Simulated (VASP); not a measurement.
VASP input:

POSCAR:
```
SnO
1.0
  3.8677917736   0.0000000000   0.0000000000
  0.0000000000   3.9838255268   0.0000000000
  0.0000000000   0.0000000000   5.0526415445
Sn O
2 2
Direct
  0.5000000000   0.0000000000   0.7698230672
  1.0000000000   0.5000000000   0.2301769328
  0.5000000000   0.5000000000   1.0000000000
  0.0000000000   1.0000000000   1.0000000000
```

### INCAR
```
! general
SYSTEM  = SnO
PREC    = Accurate
ENCUT   = 600
LREAL   = .FALSE.
LASPH   = .TRUE.

! electronic loop
EDIFF   = 1E-7
NELM    = 100
ALGO    = Normal
LMAXMIX = 4

! smearing
ISMEAR  = 0
SIGMA   = 0.05

! functional
GGA     = PE

! ions
IBRION  = 2
NSW     = 30
ISIF    = 2
EDIFFG  = -0.01

! output
LWAVE   = .FALSE.
LCHARG  = .FALSE.
```

**KPOINTS**
```
kpoints
0
Gamma
  6 6 4
```

POTCAR, in this order: Sn_d O (PBE.64 set). Program: vasp_std.

**Question.** Write an equivalent input for the unnamed code.

**Answer.** One equivalent input (not run):
Unnamed-code input:
```yaml
crystal:
  lattice:
    - [3.8677918, 0.0000000, 0.0000000]
    - [0.0000000, 3.9838255, 0.0000000]
    - [0.0000000, 0.0000000, 5.0526415]
  atoms:
    - { symbol: Sn, position: [0.5000000, 0.0000000, 0.7698231] }
    - { symbol: Sn, position: [1.0000000, 0.5000000, 0.2301769] }
    - { symbol: O, position: [0.5000000, 0.5000000, 1.0000000] }
    - { symbol: O, position: [0.0000000, 1.0000000, 1.0000000] }
kpoints:
  mp_grid: { grid: [6, 6, 4] }
hamiltonian:
  xc: pbe
  pseudopotentials: { kind: paw }
scf:
  occupations: { method: gaussian, width: 0.05 }
  max_iter: 100
relax:
  max_steps: 30
  f_tol: 0.01
output: { forces: true, stress: true, eigenvalues: true }
```
The two are equivalent in intent, not identical: each code has its own PAW files, so the cut-off isn't converted (ENCUT is set for VASP's; basis.ecutwfc is left out, and the unnamed code then takes the one that its files recommend); the unnamed code stops its SCF on the density residual and VASP on the energy change (EDIFF).

The compound is SnO in the litharge structure. This cell was strained or had an atom moved on purpose. Symmetry was kept, so distortions that lower it aren't found.
